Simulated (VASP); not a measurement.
Here is the system:

```
Yb
1.0
    0.00000     2.74000     2.74000
    2.74000     0.00000     2.74000
    2.74000     2.74000     0.00000
Yb
1
Direct
  0.00000   0.00000   0.00000
```

The numbers are results of optB88-vdW, VASP's PBE PAW potentials (set 64) (plane waves; VASP), not measurements. Numerical set-up: 520 eV cut-off, 10×10×10 Γ-centred mesh, first-order Methfessel-Paxton smearing of 0.10 eV, potentials Yb_2.

The potential is for divalent Yb: its full, non-magnetic 4f shell is frozen in the core, so 4f levels are missing from the bands. Energy and stress use the plane-wave basis of the starting cell.

The ions, cell shape and volume are relaxed. Predict the relaxed structure.

```
Yb
1.0
    0.00000     2.65492     2.65492
    2.65492     0.00000     2.65492
    2.65492     2.65492     0.00000
Yb
1
Direct
  0.00000   0.00000   0.00000
```
Space group Fm-3m (225), at a tolerance of 0.03 Å.

How do energy and volume change from the first to the last step?

The energy (σ→0) changes by -17.0 meV/atom and the volume by -9.0 %, in 4 ionic steps.

```json
[
 {"step": "1", "E(σ→0) (eV)": "1.0586", "max force (eV/Å)": "0.000", "pressure (GPa)": "-1.35", "volume (Å³)": "41.14"},
 {"step": "2", "E(σ→0) (eV)": "1.0453", "max force (eV/Å)": "0.000", "pressure (GPa)": "-0.71", "volume (Å³)": "39.11"},
 {"step": "3", "E(σ→0) (eV)": "1.0417", "max force (eV/Å)": "0.000", "pressure (GPa)": "-0.06", "volume (Å³)": "37.57"},
 {"step": "4", "E(σ→0) (eV)": "1.0416", "max force (eV/Å)": "0.000", "pressure (GPa)": "-0.03", "volume (Å³)": "37.43"}
]
```

The crystal is elemental Yb in the fcc structure. This run relaxes it. Symmetry was kept, so distortions that lower it aren't found.
